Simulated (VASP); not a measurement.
All values below come from PBEsol GGA, VASP's PBE PAW potentials (set 64) (plane waves; VASP).

A VASP calculation is set up with these files.

File KPOINTS:
```
Regular mesh
0
gamma
  13 13 13
```

POSCAR:
```
TiN
1
    0.0000000000     2.1200000000     2.1200000000
    2.1200000000     0.0000000000     2.1200000000
    2.1200000000     2.1200000000     0.0000000000
Ti N
1 1
Direct
  0.0000000000   0.0000000000   0.0000000000
  0.5000000000   0.5000000000   0.5000000000
```

INCAR:
```
SYSTEM=TiN
PREC=Accurate; ENCUT=520; LREAL=.False.
LASPH=.True.
EDIFF=1E-6; NELM=100; ALGO=Normal
LMAXMIX=4
ISMEAR=1; SIGMA=0.1
GGA=PS
IBRION=2; NSW=60; ISIF=3
EDIFFG=-0.01
LWAVE=.False.; LCHARG=.False.
```

POTCAR, in this order: Ti_sv N (PBE.64 set). Program: vasp_std.

Output of the run:

File OSZICAR:
```
       N       E                     dE             d eps       ncg     rms          rms(c)
DAV:   1     0.141334223890E+03    0.14133E+03   -0.90626E+03  2016   0.170E+03
DAV:   2    -0.127504640137E+02   -0.15408E+03   -0.14798E+03  2152   0.418E+02
DAV:   3    -0.251041068004E+02   -0.12354E+02   -0.12023E+02  2480   0.115E+02
DAV:   4    -0.257287128842E+02   -0.62461E+00   -0.62256E+00  2784   0.246E+01
DAV:   5    -0.257480119172E+02   -0.19299E-01   -0.19297E-01  2640   0.369E+00    0.186E+01
DAV:   6    -0.210956039115E+02    0.46524E+01   -0.30091E+01  2460   0.710E+01    0.668E+00
DAV:   7    -0.208123052123E+02    0.28330E+00   -0.31460E+00  2368   0.226E+01    0.492E+00
DAV:   8    -0.208990931533E+02   -0.86788E-01   -0.12656E+00  2196   0.161E+01    0.448E+00
DAV:   9    -0.207766971776E+02    0.12240E+00   -0.33911E-01  2172   0.898E+00    0.101E+00
DAV:  10    -0.207757494384E+02    0.94774E-03   -0.89539E-02  2172   0.435E+00    0.764E-01
DAV:  11    -0.207726178881E+02    0.31316E-02   -0.13451E-02  2216   0.164E+00    0.123E-01
DAV:  12    -0.207725550989E+02    0.62789E-04   -0.11139E-03  2964   0.507E-01    0.461E-02
DAV:  13    -0.207725464325E+02    0.86664E-05   -0.14970E-04  2600   0.184E-01    0.121E-02
DAV:  14    -0.207725463896E+02    0.42810E-07   -0.60880E-06  2280   0.278E-02
   1 F= -.20772546E+02 E0= -.20772302E+02  d E =-.207725E+02
       N       E                     dE             d eps       ncg     rms          rms(c)
DAV:   1    -0.213308924431E+02   -0.55835E+00   -0.15039E+01  2024   0.625E+01    0.753E+00
DAV:   2    -0.208014465385E+02    0.52945E+00   -0.17554E+00  2080   0.229E+01    0.207E+00
DAV:   3    -0.207405009800E+02    0.60946E-01   -0.35271E-01  2404   0.540E+00    0.580E-01
DAV:   4    -0.207448823867E+02   -0.43814E-02   -0.90843E-02  2216   0.357E+00    0.509E-01
DAV:   5    -0.207526273388E+02   -0.77450E-02   -0.14695E-02  3096   0.124E+00    0.286E-01
DAV:   6    -0.207554887282E+02   -0.28614E-02   -0.27961E-03  2096   0.537E-01    0.327E-01
DAV:   7    -0.207589092513E+02   -0.34205E-02   -0.65582E-03  3204   0.803E-01    0.217E-02
DAV:   8    -0.207589415545E+02   -0.32303E-04   -0.26922E-04  2448   0.147E-01    0.175E-02
DAV:   9    -0.207589459427E+02   -0.43882E-05   -0.14770E-05  2708   0.326E-02    0.176E-02
DAV:  10    -0.207589797272E+02   -0.33784E-04   -0.34889E-05  2100   0.649E-02    0.203E-02
DAV:  11    -0.207589763469E+02    0.33803E-05   -0.31094E-05  2420   0.270E-02    0.769E-03
DAV:  12    -0.207589760422E+02    0.30472E-06   -0.12731E-06  1488   0.116E-02
   2 F= -.20758976E+02 E0= -.20758693E+02  d E =0.135703E-01
       N       E                     dE             d eps       ncg     rms          rms(c)
DAV:   1    -0.209970453658E+02   -0.23807E+00   -0.55927E+00  2024   0.399E+01    0.469E+00
DAV:   2    -0.207993314573E+02    0.19771E+00   -0.86195E-01  2132   0.151E+01    0.127E+00
DAV:   3    -0.207747908825E+02    0.24541E-01   -0.15698E-01  2408   0.371E+00    0.445E-01
DAV:   4    -0.207764449418E+02   -0.16541E-02   -0.43119E-02  2124   0.236E+00    0.297E-01
DAV:   5    -0.207798296504E+02   -0.33847E-02   -0.61444E-03  3156   0.749E-01    0.204E-01
DAV:   6    -0.207803654918E+02   -0.53584E-03   -0.34638E-04  2216   0.155E-01    0.184E-01
DAV:   7    -0.207823915725E+02   -0.20261E-02   -0.33947E-03  2560   0.486E-01    0.430E-02
DAV:   8    -0.207824313818E+02   -0.39809E-04   -0.75607E-04  2556   0.220E-01    0.334E-02
DAV:   9    -0.207824629103E+02   -0.31529E-04   -0.62713E-05  2852   0.556E-02    0.248E-02
DAV:  10    -0.207824642821E+02   -0.13718E-05   -0.12979E-05  2440   0.302E-02    0.148E-02
DAV:  11    -0.207824633221E+02    0.95999E-06   -0.20701E-06  1584   0.171E-02
   3 F= -.20782463E+02 E0= -.20782204E+02  d E =-.991693E-02
```

File OUTCAR:
```
------------------------ aborting loop because EDIFF is reached ----------------------------------------
  FORCE on cell =-STRESS in cart. coord.  units (eV):
  Direction    XX          YY          ZZ          XY          YZ          ZX
  --------------------------------------------------------------------------------------
  Total       -0.0017063     -0.0017063     -0.0017063      0.0000000      0.0000000      0.0000000
  in kB       -0.1469290     -0.1469290     -0.1469290      0.0000000      0.0000000      0.0000000
  external PRESSURE =      -0.1469290 kB  Pullay stress =       0.0000000 kB
  volume of cell :       18.61
      direct lattice vectors                 reciprocal lattice vectors
     0.000000000  2.103167704  2.103167704    -0.237736629  0.237736629  0.237736629
     2.103167704  0.000000000  2.103167704     0.237736629 -0.237736629  0.237736629
     2.103167704  2.103167704 -0.000000000     0.237736629  0.237736629 -0.237736629
 POSITION                                       TOTAL-FORCE (eV/Angst)
 -----------------------------------------------------------------------------------
      0.00000      0.00000      0.00000         0.000000      0.000000     -0.000000
      2.10317      2.10317      2.10317        -0.000000      0.000000      0.000000
 -----------------------------------------------------------------------------------
    total drift:                                0.000000     -0.000000     -0.000000
  FREE ENERGIE OF THE ION-ELECTRON SYSTEM (eV)
  ---------------------------------------------------
  free  energy   TOTEN  =       -20.7824633221 eV

  energy  without entropy=      -20.7816851487  energy(sigma->0) =      -20.78220393

 reached required accuracy - stopping structural energy minimisation
```
(Selected blocks of OUTCAR.)

CONTCAR:
```
TiN
   1.00000000000000
     0.0000000000000000    2.1031677039312981    2.1031677039312981
     2.1031677039312981    0.0000000000000000    2.1031677039312981
     2.1031677039312981    2.1031677039312981   -0.0000000000000000
  Ti              N
     1     1
Direct
     0.0000000000000000    0.0000000000000000    0.0000000000000000
     0.5000000000000000    0.5000000000000000    0.5000000000000000
```

File OUTCAR:
```
 val. band max:       11.6999564261   @ k =  -0.1538   0.1538   0.0000

 cond. band min:      11.7113313985   @ k =  -0.3077   0.4615   0.1538


 Fermi energy:        11.7034344324

 k-point     1 :       0.0000    0.0000    0.0000
  band No.  band energies     occupation
      1     -45.9156      2.00000
      2     -21.9762      2.00000
      3     -21.9762      2.00000
      4     -21.9762      2.00000
      5      -5.5427      2.00000
      6       9.6007      2.00000
      7       9.6007      2.00000
      8       9.6007      2.00000
      9      11.0021      2.00000
     10      11.0021      2.00000
     11      11.0021      2.00000
     12      12.2503     -0.00000

 k-point     2 :       0.0769    0.0000    0.0000
  band No.  band energies     occupation
      1     -45.9093      2.00000
      2     -22.0199      2.00000
      3     -21.9798      2.00000
      4     -21.9798      2.00000
      5      -5.4209      2.00000
      6       8.9381      2.00000
      7       9.1028      2.00000
      8       9.1028      2.00000
      9      11.1752      2.00000
     10      11.1752      2.00000
     11      11.3383      2.00000
     12      12.7774     -0.00000

 k-point     3 :       0.1538    0.0000    0.0000
  band No.  band energies     occupation
      1     -45.8917      2.00000
      2     -22.1394      2.00000
      3     -21.9896      2.00000
      4     -21.9896      2.00000
      5      -5.0734      2.00000
      6       7.6873      2.00000
      7       8.2309      2.00000
      8       8.2309      2.00000
      9      11.5278      2.03234
     10      11.5278      2.03234
     11      11.7973     -0.03493
     12      13.8754      0.00000

 k-point     4 :       0.2308    0.0000    0.0000
  band No.  band energies     occupation
      1     -45.8669      2.00000
      2     -22.3040      2.00000
      3     -22.0034      2.00000
      4     -22.0034      2.00000
      5      -4.5518      2.00000
      6       6.3316      2.00000
...
```

Energy and stress use the plane-wave basis of the starting cell.

The compound is TiN in the rock salt structure. This run relaxes it. Symmetry was kept, so distortions that lower it aren't found. The electron count is odd and the run is not spin-polarised, which forces a metal.
